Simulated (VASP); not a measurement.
OSZICAR of a VASP run on Dy (space group P6_3/mmc):

**OSZICAR**
```
       N       E                     dE             d eps       ncg     rms          rms(c)
DAV:   1     0.235346397023E+03    0.23535E+03   -0.11076E+04  4407   0.268E+03
DAV:   2     0.273841094619E+02   -0.20796E+03   -0.19425E+03  4178   0.291E+02
DAV:   3    -0.706090806453E+01   -0.34445E+02   -0.32540E+02  4578   0.108E+02
DAV:   4    -0.137779790268E+02   -0.67171E+01   -0.65655E+01  6839   0.409E+01
DAV:   5    -0.141035997142E+02   -0.32562E+00   -0.32421E+00  5532   0.110E+01    0.331E+01
DAV:   6    -0.356919594356E+02   -0.21588E+02   -0.11316E+02  3988   0.156E+02    0.156E+02
DAV:   7    -0.215549062003E+02    0.14137E+02   -0.90162E+00  3924   0.257E+01    0.106E+02
DAV:   8    -0.193728075061E+02    0.21821E+01   -0.62349E+01  4184   0.496E+01    0.424E+01
DAV:   9    -0.177970358527E+02    0.15758E+01   -0.30675E+00  6377   0.143E+01    0.588E+01
DAV:  10    -0.194427306573E+02   -0.16457E+01   -0.85984E-01  5621   0.113E+01    0.500E+01
DAV:  11    -0.167192940619E+02    0.27234E+01   -0.12401E+00  4002   0.209E+01    0.307E+01
DAV:  12    -0.156272144283E+02    0.10921E+01   -0.14406E+00  5195   0.161E+01    0.127E+01
DAV:  13    -0.157217958812E+02   -0.94581E-01   -0.62626E-01  5989   0.704E+00    0.722E+00
DAV:  14    -0.157906142501E+02   -0.68818E-01   -0.10470E-01  5906   0.435E+00    0.918E+00
DAV:  15    -0.157592715751E+02    0.31343E-01   -0.77864E-02  5705   0.355E+00    0.552E+00
DAV:  16    -0.157325665111E+02    0.26705E-01   -0.82810E-02  4688   0.303E+00    0.298E+00
DAV:  17    -0.157266639043E+02    0.59026E-02   -0.15247E-02  5009   0.180E+00    0.279E+00
DAV:  18    -0.157256274567E+02    0.10364E-02   -0.29947E-02  4981   0.191E+00    0.262E+00
DAV:  19    -0.157324288903E+02   -0.68014E-02   -0.51036E-03  5404   0.141E+00    0.304E+00
DAV:  20    -0.157340619136E+02   -0.16330E-02   -0.18260E-03  6226   0.540E-01    0.318E+00
DAV:  21    -0.157336732909E+02    0.38862E-03   -0.13924E-03  5590   0.685E-01    0.257E+00
DAV:  22    -0.157330862434E+02    0.58705E-03   -0.13037E-03  5566   0.484E-01    0.172E+00
DAV:  23    -0.157336854739E+02   -0.59923E-03   -0.10466E-03  5077   0.673E-01    0.924E-01
DAV:  24    -0.157335280506E+02    0.15742E-03   -0.27310E-04  5474   0.319E-01    0.842E-01
DAV:  25    -0.157334180099E+02    0.11004E-03   -0.30213E-04  5999   0.217E-01    0.268E-01
DAV:  26    -0.157335104033E+02   -0.92393E-04   -0.10880E-04  5246   0.108E-01    0.352E-01
DAV:  27    -0.157335209744E+02   -0.10571E-04   -0.22385E-05  5197   0.589E-02    0.272E-01
DAV:  28    -0.157335397701E+02   -0.18796E-04   -0.69919E-06  4265   0.348E-02    0.199E-01
DAV:  29    -0.157335351882E+02    0.45819E-05   -0.27297E-05  4683   0.526E-02    0.824E-02
DAV:  30    -0.157335369732E+02   -0.17850E-05   -0.60242E-06  3936   0.356E-02    0.491E-02
DAV:  31    -0.157335363405E+02    0.63267E-06   -0.11991E-06  2641   0.177E-02
   1 F= -.15733536E+02 E0= -.15617193E+02  d E =-.232686E+00  mag=     9.5992
```

Q: Which electronic solver shows in the log?

A: It is blocked Davidson (ALGO = Normal, or the opening steps of other solvers). The INCAR had ALGO = Normal.

Q: How was spin treated?

A: Collinear spin (ISPIN = 2): the summary line carries one mag value, 9.60 μB in the cell.

Q: Can the final energy be trusted as converged?

A: The calculation finished and met its thresholds. It stopped with EDIFF = 1E-6, NELM = 100 (PBE GGA, plane waves, VASP's PBE PAW potentials (set 64)).

The structure is a typed Dy crystal. The cell was not relaxed at this level.
